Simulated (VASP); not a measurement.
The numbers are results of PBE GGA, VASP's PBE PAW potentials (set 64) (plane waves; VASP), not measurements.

Input for VASP

POSCAR:
```
VSe2
1
    3.3481293437     0.0000000000     0.0000000000
   -1.6740646718     2.8995655312     0.0000000000
    0.0000000000     0.0000000000     6.6493577999
V Se
1 2
Direct
  0.0000000000   0.0000000000   0.0000000000
  0.6666670000   0.3333330000   0.7630303449
  0.3333330000   0.6666670000   0.2369696551
```

INCAR:
```
SYSTEM = VSe2
PREC = Accurate
ENCUT = 400
EDIFF = 1E-6
NELM = 100
ALGO = Normal
LREAL = .FALSE.
LASPH = .TRUE.
ISMEAR = 0
SIGMA = 0.05
GGA = PE
LMAXMIX = 4
ISPIN = 2
LORBIT = 11
LWAVE = .FALSE.
LCHARG = .FALSE.
ISIF = 2
```

KPOINTS:
```
Automatic mesh
0
Gamma
12 12 6
0 0 0
```

POTCAR, in this order: V_sv Se (PBE.64 set). Program: vasp_std. The INCAR's line for the spin-polarised start is left out here.

Output of the run:

### OSZICAR
```
       N       E                     dE             d eps       ncg     rms          rms(c)
DAV:   1     0.153705269011E+03    0.15371E+03   -0.10904E+04  7264   0.120E+03
DAV:   2    -0.118181896589E+02   -0.16552E+03   -0.16408E+03  7576   0.330E+02
DAV:   3    -0.208479249023E+02   -0.90297E+01   -0.88958E+01  7600   0.704E+01
DAV:   4    -0.209885668719E+02   -0.14064E+00   -0.14049E+00  8120   0.882E+00
DAV:   5    -0.209895442084E+02   -0.97734E-03   -0.97731E-03  7912   0.807E-01    0.197E+01
DAV:   6    -0.248388274298E+02   -0.38493E+01   -0.11544E+02  8248   0.635E+01    0.277E+01
DAV:   7    -0.187352058848E+02    0.61036E+01   -0.11559E+02  8568   0.684E+01    0.908E+00
DAV:   8    -0.181513901630E+02    0.58382E+00   -0.44081E+00  7608   0.142E+01    0.302E+00
DAV:   9    -0.180835010234E+02    0.67889E-01   -0.46730E-01  8056   0.457E+00    0.869E-01
DAV:  10    -0.180801312179E+02    0.33698E-02   -0.21207E-02  6608   0.108E+00    0.596E-01
DAV:  11    -0.180823089889E+02   -0.21778E-02   -0.16112E-02  7144   0.685E-01    0.337E-01
DAV:  12    -0.180846335393E+02   -0.23246E-02   -0.48459E-03  7160   0.373E-01    0.346E-01
DAV:  13    -0.180862628500E+02   -0.16293E-02   -0.23475E-03  8112   0.235E-01    0.301E-01
DAV:  14    -0.180899147407E+02   -0.36519E-02   -0.49442E-02  7560   0.106E+00    0.722E-02
DAV:  15    -0.180903349231E+02   -0.42018E-03   -0.19429E-03  6408   0.369E-01    0.861E-02
DAV:  16    -0.180905189451E+02   -0.18402E-03   -0.13208E-03  7768   0.173E-01    0.222E-02
DAV:  17    -0.180905260001E+02   -0.70550E-05   -0.28164E-04  7848   0.762E-02    0.186E-02
DAV:  18    -0.180905372897E+02   -0.11290E-04   -0.81250E-05  7520   0.529E-02    0.448E-03
DAV:  19    -0.180905372862E+02    0.34502E-08   -0.16214E-06  4360   0.901E-03
   1 F= -.18090537E+02 E0= -.18089601E+02  d E =-.187181E-02  mag=     0.6706
```

### OUTCAR
```
------------------------ aborting loop because EDIFF is reached ----------------------------------------
  FORCE on cell =-STRESS in cart. coord.  units (eV):
  Direction    XX          YY          ZZ          XY          YZ          ZX
  --------------------------------------------------------------------------------------
  Total       -0.0315531     -0.0315531     -0.0572596     -0.0000000      0.0000000      0.0000000
  in kB       -0.7831377     -0.7831380     -1.4211644     -0.0000000      0.0000000      0.0000000
  external PRESSURE =      -0.9958134 kB  Pullay stress =       0.0000000 kB
  volume of cell :       64.55
      direct lattice vectors                 reciprocal lattice vectors
     3.348129344  0.000000000  0.000000000     0.298674244  0.172439627  0.000000000
    -1.674064672  2.899565531  0.000000000     0.000000000  0.344879255  0.000000000
     0.000000000  0.000000000  6.649357800     0.000000000  0.000000000  0.150390463
 POSITION                                       TOTAL-FORCE (eV/Angst)
 -----------------------------------------------------------------------------------
      0.00000      0.00000      0.00000        -0.000000      0.000000      0.000000
      1.67407      0.96652      5.07366         0.000000     -0.000000      0.018653
     -0.00000      1.93304      1.57570        -0.000000      0.000000     -0.018653
 -----------------------------------------------------------------------------------
    total drift:                               -0.000000      0.000000      0.000000
  FREE ENERGIE OF THE ION-ELECTRON SYSTEM (eV)
  ---------------------------------------------------
  free  energy   TOTEN  =       -18.0905372862 eV

  energy  without entropy=      -18.0886654788  energy(sigma->0) =      -18.08960138

 total charge

# of ion       s       p       d       tot
------------------------------------------
    1        2.238   6.210   3.017  11.466
    2        1.481   2.316   0.048   3.845
    3        1.481   2.316   0.048   3.845
--------------------------------------------------
tot          5.200  10.843   3.113  19.156

 magnetization (x)

# of ion       s       p       d       tot
------------------------------------------
    1        0.009   0.006   0.692   0.707
    2       -0.001  -0.048   0.004  -0.046
    3       -0.001  -0.048   0.004  -0.046
--------------------------------------------------
tot          0.007  -0.091   0.699   0.616
```
(Selected blocks of OUTCAR.)

The run has a spin-polarised start. Without a dispersion term in the relaxation, distances and binding between the weakly bound layers, chains or molecules are unreliable, and so is what depends on them. Other spin orders were not tried in this run.

The structure comes from a computed database's VSe2 entry (P-3m1); how it stands against other phases isn't given here. It was relaxed first.
